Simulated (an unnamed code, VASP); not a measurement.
# Cross-check of GeSe (honeycomb GeSe 3 layers, AB) between VASP and the unnamed code, part 2 of 2

One calculation is typed for both programs; each brings its own data sets. How far apart do they land? Of the first pair: The structure shown is the start of the unnamed-code relaxation below; VASP solves that cell, so the two are compared at the walk's first step.

VASP 6.6.1 and the unnamed code.

So far: The starting structure; the unnamed code: relaxation, PBE with D3(BJ); VASP: single point, PBE with D3(BJ), start cell, pair 1.

## Step 3: VASP: single point, PBE with D3(BJ), start cell, pair 1 (continued)

Level of this step: PBE with D3(BJ); plane waves and PAW (Se, Ge_d) (VASP).

Numbers of over 12 decimals in the logs are rounded to 6 here.

From OUTCAR (step 3):

```text
ion  position               nearest neighbor table
   1  0.667  0.333  0.201-   4 2.57   4 2.57   4 2.57
   2  0.000  0.000  0.302-   5 2.57   5 2.57   5 2.57
   3  0.667  0.333  0.403-   6 2.57   6 2.57   6 2.57
   4  0.333  0.667  0.234-   1 2.57   1 2.57   1 2.57
   5  0.667  0.333  0.334-   2 2.57   2 2.57   2 2.57
   6  0.333  0.667  0.435-   3 2.57   3 2.57   3 2.57

  LATTYP: Found a hexagonal cell.
 ALAT       =     3.6700000000
 C/A-ratio  =    12.1798365123

 Subroutine GETGRP returns: Found  6 space group operations
 (whereof  6 operations were pure point group operations)

The static configuration has the point symmetry C_3v.

 Found     19 irreducible k-points:

   k-points           NKPTS =     19   k-points in BZ     NKDIM =     19   number of bands    NBANDS=     37

   dimension x,y,z NGX =    24 NGY =   24 NGZ =  300
   dimension x,y,z NGXF=    48 NGYF=   48 NGZF=  600

   ENCUT  =  410.0 eV  30.13 Ry    5.49 a.u.   6.06  6.06 73.80*2*pi/ulx,y,z

   NELECT =      60.0000    total number of electrons

 k-points in reciprocal lattice and weights: Automatic mesh
   0.00000000  0.00000000  0.00000000       0.007
   0.08333333  0.00000000  0.00000000       0.042
   0.16666667 -0.00000000  0.00000000       0.042
   0.25000000  0.00000000  0.00000000       0.042
   0.33333333  0.00000000  0.00000000       0.042
   0.41666667 -0.00000000  0.00000000       0.042
   0.50000000  0.00000000  0.00000000       0.021
   0.08333333  0.08333333  0.00000000       0.042
   0.16666667  0.08333333  0.00000000       0.083
[...]
0.33333333  0.25000000  0.00000000       0.083
   0.33333333  0.33333333  0.00000000       0.014

 dipolmoment           0.000000      0.000000     -0.094256 electrons x Angstroem

 average (electrostatic) potential at core
       1 -60.2824       2 -60.8501       3 -61.3789       4 -81.1152       5 -81.6507
       6 -82.1095

 E-fermi :  -1.8800

 k-point     1 :       0.0000    0.0000    0.0000
  band No.  band energies     occupation
    ...
     26      -3.4660      2.00000
     27      -3.4660      2.00000
     28      -2.9020      2.00000
     29      -2.9020      2.00000
     30      -2.1636      1.99315
     31      -1.3986      0.00013
     32      -0.3091      0.00000
     33       0.2254      0.00000
     34       0.6755      0.00000
     35       0.6755      0.00000
    ...

 k-point     2 :       0.0833    0.0000    0.0000
  band No.  band energies     occupation
    ...
     26      -3.5994      2.00000
     27      -3.5833      2.00000
     28      -3.1776      2.00000
     29      -3.0338      2.00000
     30      -2.0324      1.90943
     31      -0.9611      0.00000
     32      -0.0845      0.00000
     33       0.4443      0.00000
     34       0.6313      0.00000
     35       0.7814      0.00000
    ...

 k-point     3 :       0.1667   -0.0000    0.0000
  band No.  band energies     occupation
    ...
     26      -4.4778      2.00000
     27      -3.9212      2.00000
     28      -3.3526      2.00000
     29      -3.0756      2.00000
     30      -2.1275      1.98592
     31      -0.9565      0.00000
     32      -0.2947      0.00000
     33       0.3563      0.00000
     34       0.7823      0.00000
     35       0.9760      0.00000
    ...

 Edisp (eV)   -1.62156

  Total      -0.14575    -0.14575     1.68796     0.00000     0.00000     0.00000
  in kB      -0.44787    -0.44787     5.18684     0.00000     0.00000     0.00000
  external pressure =        1.43 kB  Pullay stress =        0.00 kB

  energy-cutoff  :      410.00
  volume of cell :      521.40
      direct lattice vectors                 reciprocal lattice vectors
     3.670000000  0.000000000  0.000000000     0.272479564  0.157316161  0.000000000
    -1.835000000  3.178313000  0.000000000     0.000000000  0.314632322  0.000000000
     0.000000000  0.000000000 44.700000000     0.000000000  0.000000000  0.022371365

 POSITION                                       TOTAL-FORCE (eV/Angst)
 -----------------------------------------------------------------------------------
      1.83500      1.05944      9.00000         0.000000      0.000000      0.151949
      0.00000      0.00000     13.50000         0.000000      0.000000     -0.134608
      1.83500      1.05944     18.00000        -0.000000      0.000000      0.455329
      0.00000      2.11888     10.45000         0.000000     -0.000000     -0.076165
      1.83500      1.05944     14.95000        -0.000000      0.000000     -0.586924
      0.00000      2.11888     19.45000        -0.000000      0.000000      0.190418
 -----------------------------------------------------------------------------------
    total drift:                                0.000002     -0.000023     -0.001520

  FREE ENERGIE OF THE ION-ELECTRON SYSTEM (eV)
  ---------------------------------------------------
  free  energy   TOTEN  =       -26.5229684171 eV

  energy  without entropy=      -26.5198511716  energy(sigma->0) =      -26.52140979

 vacuum level on the upper side and lower side of the slab         1.762         3.224

 total charge
# of ion       s       p       d       tot
------------------------------------------
    1        1.482   2.290   0.032   3.804
    2        1.486   2.281   0.036   3.803
    3        1.494   2.284   0.037   3.816
    4        1.297   0.857  10.015  12.169
    5        1.304   0.865  10.017  12.186
    6        1.294   0.859  10.014  12.168
--------------------------------------------------
tot          8.357   9.436  30.152  47.946

[... 3 further parts left out ...]
```

## Step 4: Side by side

Known differences besides the potentials themselves: the unnamed code cuts the interaction across the vacuum, VASP repeats the sheet with a dipole correction (LDIPOL); the data sets hold 90 valence electrons in the unnamed code (on its default PAW (the set named soft_2) files) and 60 in VASP; the cutoff is 420 eV in the unnamed code and 410 eV in VASP. Total energies have different zeros and are not compared.

Forces (eV/Å; atoms numbered as in POSCAR):

```csv
atom,"unnamed code x, y, z","VASP x, y, z"
Se1,"0.000, 0.000, 0.180","0.000, 0.000, 0.152"
Se2,"0.000, 0.000, -0.106","0.000, 0.000, -0.135"
Se3,"0.000, 0.000, 0.489","0.000, 0.000, 0.455"
Ge4,"0.000, 0.000, -0.104","0.000, 0.000, -0.076"
Ge5,"0.000, 0.000, -0.620","0.000, 0.000, -0.587"
Ge6,"0.000, 0.000, 0.160","0.000, 0.000, 0.190"
```

The forces differ by 18 meV/Å r.m.s., which is 9.3 % of the r.m.s. force of 0.188 eV/Å (both taken over all components). Where the cell holds vacuum, a pressure given here is an average over it and none of the material.

## Step 5: unnamed code: relaxation, PBE with D3(BJ)

This run makes the geometry at which the two programs are then compared.

The structure compared here is the end of the unnamed-code relaxation.

This is the run of step 2 again, met here at its other cell.

## Step 6: VASP: single point, PBE with D3(BJ), relaxed cell, pair 2

The same cell, functional, mesh and smearing now go to VASP, with its own data sets.

The input, INCAR:

```
SYSTEM = GeSe
PREC = Accurate
ENCUT = 410
EDIFF = 1E-06
NELM = 120
ISMEAR = -1
SIGMA = 0.05
LREAL = .FALSE.
ALGO = Normal
GGA = PE
IVDW = 12
NBANDS = 37
LORBIT = 11
LWAVE = .FALSE.
LCHARG = .FALSE.
ISIF = 2
LDIPOL = .TRUE.
IDIPOL = 3
DIPOL = 0.5 0.5 0.318
LVHAR = .TRUE.
LASPH = .TRUE.
GGA_COMPAT = .FALSE.
EFERMI = MIDGAP
NELMDL = -8
KPAR = 2
```

The input, POSCAR:

```
GeSe
1.0
    3.6630042727      0.0000000000      0.0000000000
   -1.8315021363      3.1722547543      0.0000000000
    0.0000000000      0.0000000000     44.6999999968
Se Ge
3 3
Direct
    0.6666666667      0.3333333333      0.2001387390
    0.0000000000      0.0000000000      0.2956221553
    0.6666666667      0.3333333333      0.4106013811
    0.3333333333      0.6666666667      0.2321912745
    0.6666666667      0.3333333333      0.3278769182
    0.3333333333      0.6666666667      0.4429655053
```

The input, KPOINTS:

```
Automatic mesh
0
Gamma
12 12 1
0 0 0
```

PAW data sets: Se and Ge_d (PBE family, release 64).

On the command line:

```console
$ mpirun -np 2 vasp_std
```

Log:

```text
[... set-up lines as in an earlier step ...]
 entering main loop
       N       E                     dE             d eps       ncg     rms          rms(c)
DAV:   1     0.475753974454E+03    0.47575E+03   -0.24928E+04  1725   0.160E+03
DAV:   2     0.507421434274E+02   -0.42501E+03   -0.41516E+03  1784   0.358E+02
DAV:   3    -0.217124538510E+02   -0.72455E+02   -0.71570E+02  2037   0.154E+02
DAV:   4    -0.252965800956E+02   -0.35841E+01   -0.35562E+01  1636   0.404E+01
[...]
DAV:  24    -0.250824456904E+02   -0.66676E-05   -0.70160E-08  1023   0.900E-04    0.269E-04
DAV:  25    -0.250824498165E+02   -0.41261E-05   -0.69232E-08  1036   0.827E-04    0.155E-04
DAV:  26    -0.250824508028E+02   -0.98634E-06   -0.18502E-08   964   0.518E-04
   1 F= -.26673055E+02 E0= -.26672599E+02  d E =-.912944E-03
```

Hardware: 2 MPI ranks of Intel Xeon Platinum 8375C at 2.90GHz (Ice Lake), shared host.

From OUTCAR (step 6):

```text
 Edisp (eV)   -1.59060

  Total      -0.11221    -0.11221    -0.05347    -0.00000     0.00000     0.00000
  in kB      -0.34612    -0.34612    -0.16493    -0.00000     0.00000     0.00000
  external pressure =       -0.29 kB  Pullay stress =        0.00 kB

 POSITION                                       TOTAL-FORCE (eV/Angst)
 -----------------------------------------------------------------------------------
      1.83150      1.05742      8.94620         0.000000     -0.000000     -0.031734
      0.00000      0.00000     13.21431         0.000000     -0.000000     -0.033233
      1.83150      1.05742     18.35388         0.000000      0.000000     -0.033913
     -0.00000      2.11484     10.37895        -0.000000     -0.000000      0.029670
      1.83150      1.05742     14.65610        -0.000000     -0.000000      0.033267
     -0.00000      2.11484     19.80056         0.000000      0.000000      0.035943
 -----------------------------------------------------------------------------------
    total drift:                                0.000002     -0.000001      0.003196

  FREE ENERGIE OF THE ION-ELECTRON SYSTEM (eV)
  ---------------------------------------------------
  free  energy   TOTEN  =       -26.6730550527 eV

  energy  without entropy=      -26.6721421085  energy(sigma->0) =      -26.67259858

[... 1 part as in an earlier step ...]

[... 2 further parts left out ...]
[key lines of the parts left out:]
E-fermi :  -1.8346
```

## Step 7: Differences

What differs besides the data sets and the points named for the pairs above, as far as they apply: the data sets hold 90 valence electrons in the unnamed code (on its default PAW (the set named soft_2) files) and 60 in VASP. Total energies have different zeros and are not compared.

Both answers:

```csv
quantity,unnamed code,VASP,difference
gap on the k mesh (eV),0.452,0.444,+0.008
```

The largest component of a force difference here is 35 meV/Å. A gap on the mesh is an upper bound, since the band edges may lie between its points. Where the cell holds vacuum, a pressure given here is an average over it and none of the material.

## Step 8: What came out

```
r.m.s. force difference (single point, PBE with D3(BJ), start cell, pair 1)   : 18 meV/Å
r.m.s. force difference (single point, PBE with D3(BJ), relaxed cell, pair 2) : 19 meV/Å
```

The r.m.s. force difference is 19 meV/Å (single point, PBE with D3(BJ), relaxed cell, pair 2), beyond the 12 meV/Å picked in this series as the mark of a large difference. The data sets hold unlike numbers of valence electrons (90 in the unnamed code and 60 in VASP), so part of the differences may come from the potentials. What causes the difference of the single point, PBE with D3(BJ), start cell, pair 1 pair stays open here. What causes the difference of the single point, PBE with D3(BJ), relaxed cell, pair 2 pair stays open here. How closely two codes agree says nothing of how well the functional describes the real material.

[Lines on the potential files, build, host, timing and source positions are cut from VASP's logs without a mark.]

[Logs are printed without paths, hosts, clocks, repeated set-up lines and the standing remarks that a program may print on its own settings, such as how far it seeks lower states.]

[Hosts, paths, dates, database ids (printed as entryN), source tags and the programs' standing remarks are cut or masked in the printed files.]

[VASP runs that did not converge can be left out without a line of their own.]
